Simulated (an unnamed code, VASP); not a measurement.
# Cross-check of SnTeS between VASP and the unnamed code

One calculation is typed for both programs; each brings its own data sets. How far apart do they land? Of the first pair: The structure shown is the start of the unnamed-code relaxation below; VASP solves that cell, so the two are compared at the walk's first step.

Main program and level: unnamed code; plane waves, with VASP 6.6.1 beside it; PBE.

## (1) The starting structure

The cell holds 3 atoms: 1 Sn, 1 S and 1 Te. Cell: a = 4.090 Å, b = 4.090 Å, c = 30.000 Å, α = 90.0°, β = 90.0°, γ = 120.0°. Vacuum lies along c.

## (2) the unnamed code: relaxation, PBE

The unnamed code runs on its PAW soft_1 files.

The two programs are compared at the cell with which this relaxation starts, whose forces are those of its first step.

Contents of input.yaml:

```yaml
crystal:
  lattice:
    - [4.0898458039, 0.0, 0.0]
    - [-2.0449229019, 3.5419103638, 0.0]
    - [0.0, 0.0, 30.0]
  atoms:
    - { symbol: Sn, position: [0.0, 0.0, 0.3367611714] }
    - { symbol: S, position: [0.3333333333, 0.6666666667, 0.3828900084] }
    - { symbol: Te, position: [0.6666666667, 0.3333333333, 0.2770154869] }
  periodic: [true, true, false]
kpoints:
  mp_grid: { grid: [12, 12, 1] }
hamiltonian:
  xc: pbe
  pseudopotentials: { kind: paw, paw: { folder: soft_1 } }
scf:
  occupations: { method: methfessel_paxton, width: 0.2 }
output:
  forces: true
  stress: true
  eigenvalues: true
relax:
  adjacent_minimum: "off"
  f_tol: 0.001
  max_steps: 60
```

Started as:

```
$ dft run input.yaml --threads 8 --pin off --max-ram 16384MiB --backend cpu --events-out ev --progress --plain --runs-dir out
```

Numbers of over 12 decimals in the logs are rounded to 6 here.

What it wrote:

```text
Warning: output.stress: scf.convergence.dr2_threshold = 1e-9 eV (the default of a walk held to its f_tol) is looser than the 3e-10 eV advised for a printed stress (1e-10 eV for each atom of the cell: 3). What an SCF threshold leaves in a stress goes as its square root, and in the free energy as the threshold itself, and one threshold admits the most on a small cell: [figures from the program's tests cut] Every solve  [...]
Engine: dft, aarch64-unknown-linux-gnu
Pseudopotentials: kind: paw
Pseudopotential: Sn, paw, valence charge 14, recommended cutoff 420 eV (normal), soft_1/Sn.paw
Pseudopotential: S, paw, valence charge 6, recommended cutoff 420 eV (normal), soft_1/S.paw
Pseudopotential: Te, paw, valence charge 16, recommended cutoff 420 eV (normal), soft_1/Te.paw
Functional definition: PBE
  parameter kappa = 0.804
  parameter beta = 0.066725
  exchange = pbe_x(kappa = kappa, mu = beta*pi^2/3)
  correlation = pbe_c(beta = beta)
Crystal: 3 atoms, lattice volume = 434.576 Å³
Basis set: ecut = 420 eV, 8429 PW (Γ), exchange–correlation on 60×60×432 points (8 copies of the dense FFT grid, shifted against one another)
Bands: 22, of which v1, the nominal top of the filled ones, is band 18 counted from 1 (17 counted from 0)
Symmetry: 6 space group operations
Space group: P3m1 (ITA 156), of the structure as read, at distance tolerance 7.6e-5 Å
k-points: 19 of 144 (time reversal used)
Non-local potential: Sn, projectors of the file, l = 0: 2, l = 1: 2, l = 2: 2, l = 3: 1
Non-local potential: S, projectors of the file, l = 0: 2, l = 1: 2, l = 2: 1
Non-local potential: Te, projectors of the file, l = 0: 2, l = 1: 2, l = 2: 2, l = 3: 1
PAW form: soft (Blöchl's): semilocal exchange-correlation on the pseudo side does not see the compensation charge
PAW one-centre angular grid: Sn, 590 points (default); XC on 64 Gauss nodes
PAW one-centre angular grid: S, 110 points (default); XC on 64 Gauss nodes
PAW one-centre angular grid: Te, 590 points (default); XC on 64 Gauss nodes
Initial density: superposition of atomic densities (neutral atoms: chi_scale 0, normalization atom)
Initial wavefunctions: pseudopotential atomic-orbital guess
Functional: x = pbe(κ = 0.804, μ = 0.219515), c = pbe(β = 0.066725)
SCF iter   1: F=—  HF=-13907.141993 eV  |F-HF|=—  |Δ(HF+E_count)|=         —  Δρ=1.39e-2  dr2=1.96e0  ethr=3.10e-3  ⟨swp⟩=13.2  Hψ=3178  notcnv=0
preconditioner: auto → LDOS  [metal: Δε(μ)=0.116 eV  Ē_g=8.546 eV  σ=0.200 eV  W_gap=0.42  n_scr=34 (ndim 8)  ℏωp=7.1 eV  f_vac=0.758  D(μ)=0.77/eV (n_scr^D=4)  β→1.0]
SCF iter   2: F=—  HF=-13907.319854 eV  |F-HF|=—  |Δ(HF+E_count)|=   1.78e-1  S|Δr|=    0.00e0  Δρ=1.53e-2  dr2=4.74e0  ethr=3.10e-3  ⟨swp⟩=4.3  Hψ=1086  notcnv=0  recentre
SCF iter   3: F=—  HF=-13906.756442 eV  |F-HF|=—  |Δ(HF+E_count)|=   5.63e-1  S|Δr|=    0.00e0  Δρ=4.03e-3  dr2=1.64e-1  ethr=3.10e-3  ⟨swp⟩=4.2  Hψ=992  notcnv=0
SCF iter   4: F=—  HF=-13906.737260 eV  |F-HF|=—  |Δ(HF+E_count)|=   1.92e-2  S|Δr|=    0.00e0  Δρ=9.10e-4  dr2=1.85e-2  ethr=4.55e-4  ⟨swp⟩=2.5  Hψ=624  notcnv=0
SCF iter   5: F=—  HF=-13906.734362 eV  |F-HF|=—  |Δ(HF+E_count)|=   2.90e-3  S|Δr|=    0.00e0  Δρ=2.62e-4  dr2=8.90e-4  ethr=5.14e-5  ⟨swp⟩=3.8  Hψ=897  notcnv=0
SCF iter   6: F=—  HF=-13906.734240 eV  |F-HF|=—  |Δ(HF+E_count)|=   1.21e-4  S|Δr|=    0.00e0  Δρ=9.21e-5  dr2=3.12e-5  ethr=2.47e-6  ⟨swp⟩=3.6  Hψ=802  notcnv=0
SCF iter   7: F=—  HF=-13906.734324 eV  |F-HF|=—  |Δ(HF+E_count)|=   8.39e-5  S|Δr|=    0.00e0  Δρ=2.85e-5  dr2=3.60e-6  ethr=8.67e-8  ⟨swp⟩=3.3  Hψ=913  notcnv=0
SCF iter   8: F=—  HF=-13906.734325 eV  |F-HF|=—  |Δ(HF+E_count)|=   9.29e-7  S|Δr|=    0.00e0  Δρ=5.73e-6  dr2=3.54e-7  ethr=1.00e-8  ⟨swp⟩=3.3  Hψ=983  notcnv=0
SCF iter   9: F=-13906.734325 eV  HF=-13906.734325 eV  |F-HF|=2.98e-8  |Δ(HF+E_count)|=   9.18e-8  S|Δr|=    0.00e0  Δρ=1.62e-6  dr2=2.41e-8  ethr=2.78e-10  ⟨swp⟩=13.6  Hψ=2603  notcnv=0
SCF 1 converged in 9 iterations: F = -13906.734325 eV  dr2 = 2.41e-8
  greatest PAW one-centre occupation: 0.998 electrons in one spin orbital (limit 2), on the Te atom at site 2 (counted from 0), in its partial waves of l = 2
relax step   1: F+E_penalty+E_count = -13906.73432543 eV  Δ(F+E_penalty+E_count) = +0.000e0 eV  max|allowed force component| = 1.213e-1 eV/Å  Δτ_max = 0.0000 Å  (9 SCF iters, dr2 threshold 1.00e-7 eV, accepted)
[...]
relax step   2: F+E_penalty+E_count = -13906.73392815 eV  Δ(F+E_penalty+E_count) = +3.973e-4 eV  max|allowed force component| = 1.417e-1 eV/Å  Δτ_max = 0.0363 Å  (5 SCF iters, dr2 threshold 9.19e-7 eV, rejected (line search))
[...]
relax step   3: F+E_penalty+E_count = -13906.73618650 eV  Δ(F+E_penalty+E_count) = -1.861e-3 eV  max|allowed force component| = 1.200e-2 eV/Å  Δτ_max = 0.0181 Å  (6 SCF iters, dr2 threshold 1.00e-7 eV, accepted)
[...]
relax step   4: F+E_penalty+E_count = -13906.73619468 eV  Δ(F+E_penalty+E_count) = -8.176e-6 eV  max|allowed force component| = 1.411e-3 eV/Å  Δτ_max = 0.0009 Å  (5 SCF iters, dr2 threshold 9.01e-9 eV, accepted)
[...]
relax step   5: F+E_penalty+E_count = -13906.73619481 eV  Δ(F+E_penalty+E_count) = -1.318e-7 eV  max|allowed force component| = 4.890e-5 eV/Å  Δτ_max = 0.0001 Å  (4 SCF iters, accepted)
SCF converged after 4 iterations
Stability not checked: this state was not tested for a lower state beside it, because cold or Methfessel-Paxton smearing, or corrected tetrahedra, fill the levels in a way that the test cannot read (fill_not_monotonic; see scf.lower_state_search)
Free energy (F): -13906.736195 eV
Harris-Foulkes:  -13906.736195 eV  (|F-HF|=1.09e-10)
Internal energy: -13906.738542 eV  (E = F + TS)
E sigma→0 (E₀):  -13906.736782 eV
Entropy (-TS):   0.002347 eV (0.782 meV/atom)
Fermi energy:    -5.642159 eV
Step filling:    the computed levels leave a gap of 0.0915 eV = 0.5 smearing widths at the electron count; against every level under it full and every level over it empty, smearing changes F+E_penalty+E_count by +1.031 meV and its σ→0 estimate by +0.444 meV
--- Per-component energies (eV) ---
  E_band       = -857.959552
  E_kinetic    = 441.785484
  E_local      = -51647.663817  (includes V_loc(G=0)·N_el)
  E_nonlocal   = 245.094643
  E_hartree    = 25547.735188
  E_xc         = -334.130683
  E_vxc        = -260.803311  (∫ρ·V_xc dr)
  E_paw        = -9650.939607  (= ΣΔE_a)
  E_vpaw       = -731.844051  (= ΣTr[D̂ρ^β])
  E_aug_tail   = 0.000391  (compensation charges beyond the density's cutoff)
  E_ewald      = 21491.379859
  E_smearing   = 0.002347  (= −TS)
  E_closure    = -0.000000  (closes the sum)
  Σ components = -13906.736195   (vs F -13906.736195, Δ=0.00e0)
--- Forces (eV/Å), atoms counted from 1 ---
  atom   1  Sn    -0.00000000     0.00000000    -0.00004766
  atom   2  S      0.00000000     0.00000000     0.00004382
  atom   3  Te    -0.00000000    -0.00000000     0.00000755
  max |Σ_I F_I| component: 3.71e-6 eV/Å
--- 2D stress c σ (N/m, compression-positive) ---
       -2.305805       0.000000       0.000000
        0.000000      -2.305805       0.000000
        0.000000       0.000000       0.000000
  P = ½ c Tr σ = -2.3058 N/m
--- Band table (eV; the first three rows and the last of 19) ---
  k-point 0: bands = [... 14 lower, -7.3100, -6.7516, -5.7014, -5.7014, -5.3257, -3.0881, -2.1133, -2.1133]
  k-point 1: bands = [... 14 lower, -7.4116, -6.7318, -6.2006, -5.7364, -4.9818, -2.7569, -2.1131, -1.9695]
  k-point 2: bands = [... 14 lower, -7.6611, -7.0049, -6.6641, -5.8353, -4.6301, -2.7018, -1.6118, -1.4814]
  k-point 18: bands = [... 14 lower, -9.1351, -8.8994, -6.7702, -6.4902, -4.5819, -1.3525, -0.5871, -0.5204]
--- Relaxed structure (5 steps of the walk, 4 accepted, 0 SCFs on fresh bases) ---
  F+E_penalty+E_count = -13906.73619481 eV   max|allowed force component| = 4.890e-5 eV/Å
  cell:  # Å, volume = 434.5760 Å³
    - [4.089846, -2.886753220641497e-11, 0.0]
    - [-2.044923, 3.541910, 0.0]
    - [0.0, 0.0, 30.0]
  atoms:
    - { symbol: Sn, position: [0, 0, 0.336634] }
    - { symbol: S, position: [0.333333, 0.666667, 0.382385] }
    - { symbol: Te, position: [0.666667, 0.333333, 0.277647] }
```

Run time: 23 s. Hardware: 8 threads of Arm Neoverse N1, shared host; peak memory 1 GiB.

## (3) VASP: single point, PBE, start cell, pair 1

The same cell, functional, mesh and smearing now go to VASP, with its own data sets.

Lines of VASP's logs that name or quote its potential files are left out.

Contents of INCAR:

```
SYSTEM = SnTeS
PREC = Accurate
ENCUT = 400
EDIFF = 1E-06
NELM = 120
ISMEAR = 1
SIGMA = 0.2
LREAL = .FALSE.
ALGO = Normal
GGA = PE
NBANDS = 19
LORBIT = 11
LWAVE = .FALSE.
LCHARG = .FALSE.
ISIF = 2
LDIPOL = .TRUE.
IDIPOL = 3
DIPOL = 0.5 0.5 0.332
LVHAR = .TRUE.
LASPH = .TRUE.
GGA_COMPAT = .FALSE.
NELMDL = -8
KPAR = 2
```

Contents of POSCAR:

```
SnTeS
1.0
    4.0898458039      0.0000000000      0.0000000000
   -2.0449229019      3.5419103638      0.0000000000
    0.0000000000      0.0000000000     30.0000000000
Sn S Te
1 1 1
Direct
    0.0000000000      0.0000000000      0.3367611667
    0.3333333333      0.6666666667      0.3828900000
    0.6666666667      0.3333333333      0.2770155000
```

Contents of KPOINTS:

```
Automatic mesh
0
Gamma
12 12 1
0 0 0
```

The projector-augmented-wave data sets are Sn_d, S and Te (PBE family, release 64).

Started as:

```
$ mpirun -np 2 vasp_std
```

What it wrote:

```text
[banner, memory and clock lines left out]
running    2 mpi-ranks, on    1 nodes
 distrk:  each k-point on    1 cores,    2 groups
 distr:  one band on    1 cores,    1 groups

 POSCAR found type information on POSCAR SnS Te
 POSCAR found :  3 types and       3 ions
 LDA part: xc-table for (Slater+PW92), standard interpolation
 POSCAR, INCAR and KPOINTS ok, starting setup
 FFT: planning ... GRIDC
 FFT: planning ... GRID_SOFT
 FFT: planning ... GRID
 WAVECAR not read
 entering main loop
       N       E                     dE             d eps       ncg     rms          rms(c)
DAV:   1     0.157737322382E+03    0.15774E+03   -0.90212E+03   874   0.809E+02
DAV:   2     0.657857051152E+01   -0.15116E+03   -0.14873E+03   972   0.206E+02
DAV:   3    -0.112382756188E+02   -0.17817E+02   -0.17751E+02   918   0.788E+01
DAV:   4    -0.118187251402E+02   -0.58045E+00   -0.57943E+00  1075   0.177E+01
DAV:   5    -0.118266945366E+02   -0.79694E-02   -0.79689E-02  1106   0.193E+00
DAV:   6    -0.118267933054E+02   -0.98769E-04   -0.98769E-04  1086   0.182E-01
DAV:   7    -0.118267961529E+02   -0.28474E-05   -0.28472E-05  1133   0.287E-02
DAV:   8    -0.118267962056E+02   -0.52782E-07   -0.52799E-07   860   0.400E-03    0.641E+00
DAV:   9    -0.114399110591E+02    0.38689E+00   -0.18839E+00   929   0.876E+00    0.427E+00
DAV:  10    -0.114404511873E+02   -0.54013E-03   -0.79524E-01   799   0.419E+00    0.193E+00
DAV:  11    -0.114251445583E+02    0.15307E-01   -0.24060E-01   879   0.209E+00    0.461E-01
DAV:  12    -0.114241852062E+02    0.95935E-03   -0.14419E-02   902   0.848E-01    0.357E-01
DAV:  13    -0.114242932069E+02   -0.10800E-03   -0.40731E-03   995   0.281E-01    0.234E-01
DAV:  14    -0.114243159829E+02   -0.22776E-04   -0.26074E-03   980   0.253E-01    0.104E-01
[...]
DAV:  20    -0.114244161331E+02   -0.28336E-04   -0.25097E-06   660   0.508E-03    0.473E-03
DAV:  21    -0.114244186724E+02   -0.25392E-05   -0.73146E-08   784   0.151E-03    0.380E-03
DAV:  22    -0.114244326714E+02   -0.13999E-04   -0.41711E-07   656   0.206E-03    0.293E-03
DAV:  23    -0.114244431053E+02   -0.10434E-04   -0.73242E-07   767   0.207E-03    0.228E-03
DAV:  24    -0.114244459855E+02   -0.28802E-05   -0.60013E-08   799   0.109E-03    0.128E-03
DAV:  25    -0.114244482286E+02   -0.22431E-05   -0.25279E-08   716   0.688E-04    0.879E-04
DAV:  26    -0.114244494431E+02   -0.12145E-05   -0.25464E-08   782   0.549E-04    0.107E-03
DAV:  27    -0.114244499288E+02   -0.48568E-06   -0.62874E-09   643   0.372E-04
   1 F= -.11424450E+02 E0= -.11424881E+02  d E =0.129194E-02
```

Parts of OUTCAR (step 3):

```text
ion  position               nearest neighbor table
   1  0.000  0.000  0.337-   2 2.74   2 2.74   2 2.74   3 2.96   3 2.96   3 2.96
   2  0.333  0.667  0.383-   1 2.74   1 2.74   1 2.74
   3  0.667  0.333  0.277-   1 2.96   1 2.96   1 2.96

  LATTYP: Found a hexagonal cell.
 ALAT       =     4.0898458039
 C/A-ratio  =     7.3352398693

 Subroutine GETGRP returns: Found  6 space group operations
 (whereof  6 operations were pure point group operations)

The static configuration has the point symmetry C_3v.

 Found     19 irreducible k-points:

   k-points           NKPTS =     19   k-points in BZ     NKDIM =     19   number of bands    NBANDS=     19

   dimension x,y,z NGX =    28 NGY =   28 NGZ =  196
   dimension x,y,z NGXF=    56 NGYF=   56 NGZF=  392

   ENCUT  =  400.0 eV  29.40 Ry    5.42 a.u.   6.67  6.67 48.92*2*pi/ulx,y,z

   NELECT =      26.0000    total number of electrons

 k-points in reciprocal lattice and weights: Automatic mesh
   0.00000000  0.00000000  0.00000000       0.007
   0.08333333 -0.00000000  0.00000000       0.042
   0.16666667 -0.00000000  0.00000000       0.042
   0.25000000 -0.00000000  0.00000000       0.042
   0.33333333 -0.00000000  0.00000000       0.042
   0.41666667 -0.00000000  0.00000000       0.042
   0.50000000 -0.00000000  0.00000000       0.021
   0.08333333  0.08333333  0.00000000       0.042
   0.16666667  0.08333333  0.00000000       0.083
[...]
0.33333333  0.25000000  0.00000000       0.083
   0.33333333  0.33333333  0.00000000       0.014

 dipolmoment           0.000000      0.000000      0.057845 electrons x Angstroem

 average (electrostatic) potential at core
       1-110.7461       2 -94.6680       3 -97.2595

 E-fermi :  -3.4916

 k-point     1 :       0.0000    0.0000    0.0000
  band No.  band energies     occupation
    ...
      9      -5.1586      2.00000
     10      -5.1586      2.00000
     11      -4.6549      2.00000
     12      -3.5213      1.24826
     13      -3.5213      1.24826
     14      -3.1990     -0.05855
     15      -0.9288     -0.00000
     16       0.0231     -0.00000
     17       0.0231     -0.00000
     18       1.3141      0.00000
    ...

 k-point     2 :       0.0833   -0.0000    0.0000
  band No.  band energies     occupation
    ...
      9      -5.4999      2.00000
     10      -5.2568      2.00000
     11      -4.6355      2.00000
     12      -4.0271      2.00101
     13      -3.5608      1.54852
     14      -2.8559     -0.00007
     15      -0.6040     -0.00000
     16       0.0221     -0.00000
     17       0.1645     -0.00000
     18       1.4215      0.00000
    ...

 k-point     3 :       0.1667   -0.0000    0.0000
  band No.  band energies     occupation
    ...
      9      -6.1331      2.00000
     10      -5.4993      2.00000
     11      -4.8507      2.00000
     12      -4.5560      2.00000
     13      -3.6687      2.01761
     14      -2.5127     -0.00000
     15      -0.5627     -0.00000
     16       0.5131      0.00000
     17       0.6443      0.00000
     18       1.6901      0.00000
    ...

  Total       -2.3011379     -2.3011380     -0.3385812     -0.0000000     -0.0000000     -0.0000000
  in kB       -8.4837426     -8.4837426     -1.2482677     -0.0000000     -0.0000000     -0.0000000
  external PRESSURE =      -6.0719176 kB  Pullay stress =       0.0000000 kB

  energy-cutoff  :      400.00
  volume of cell :      434.58
      direct lattice vectors                 reciprocal lattice vectors
     4.089845804  0.000000000  0.000000000     0.244507996  0.141166757  0.000000000
    -2.044922902  3.541910364  0.000000000     0.000000000  0.282333514  0.000000000
     0.000000000  0.000000000 30.000000000     0.000000000  0.000000000  0.033333333

 POSITION                                       TOTAL-FORCE (eV/Angst)
 -----------------------------------------------------------------------------------
      0.00000      0.00000     10.10284         0.000000     -0.000000     -0.036972
     -0.00000      2.36127     11.48670        -0.000000      0.000000     -0.078484
      2.04492      1.18064      8.31046         0.000000     -0.000000      0.115456
 -----------------------------------------------------------------------------------
    total drift:                                0.000000     -0.000000     -0.000078

  FREE ENERGIE OF THE ION-ELECTRON SYSTEM (eV)
  ---------------------------------------------------
  free  energy   TOTEN  =       -11.4244499288 eV

  energy  without entropy=      -11.4257418708  energy(sigma->0) =      -11.42488058

 vacuum level on the upper side and lower side of the slab         2.484         1.762

 total charge
# of ion       s       p       d       tot
------------------------------------------
    1        1.087   0.907  10.051  12.045
    2        1.366   2.266   0.000   3.631
    3        1.395   1.954   0.022   3.371
--------------------------------------------------
tot          3.847   5.127  10.073  19.047

[... 3 further parts left out ...]
```

The run ends at a pressure of -0.61 GPa, with forces up to 0.12 eV/Å.

## (4) Differences

Known differences besides the potentials themselves: the unnamed code cuts the interaction across the vacuum, VASP repeats the sheet with a dipole correction (LDIPOL); the data sets hold 36 valence electrons in the unnamed code (on its PAW soft_1 files) and 26 in VASP; the cutoff is 420 eV in the unnamed code and 400 eV in VASP. Total energies have different zeros and are not compared.

Forces (eV/Å; atoms numbered as in POSCAR):

| atom | unnamed code x, y, z | VASP x, y, z |
| --- | --- | --- |
| Sn1 | 0.000, 0.000, -0.038 | 0.000, 0.000, -0.037 |
| S2 | 0.000, 0.000, -0.083 | 0.000, 0.000, -0.078 |
| Te3 | 0.000, 0.000, 0.121 | 0.000, 0.000, 0.115 |

The forces differ by 2.5 meV/Å r.m.s., which is 5.2 % of the r.m.s. force of 0.048 eV/Å (both taken over all components). Where the cell holds vacuum, a pressure given here is an average over it and none of the material.

## (5) the unnamed code: relaxation, PBE

This run makes the geometry at which the two programs are then compared.

The structure compared here is the end of the unnamed-code relaxation.

This is the run of step 2 again, met here at its other cell.

(Continued in part 2 of 2.)

[Lines on the potential files, build, host, timing and source positions are cut from VASP's logs without a mark.]

[Logs are printed without paths, hosts, clocks, repeated set-up lines and the standing remarks that a program may print on its own settings, such as how far it seeks lower states.]

[Hosts, paths, dates, database ids (printed as entryN), source tags and the programs' standing remarks are cut or masked in the printed files.]

[VASP runs that did not converge can be left out without a line of their own.]
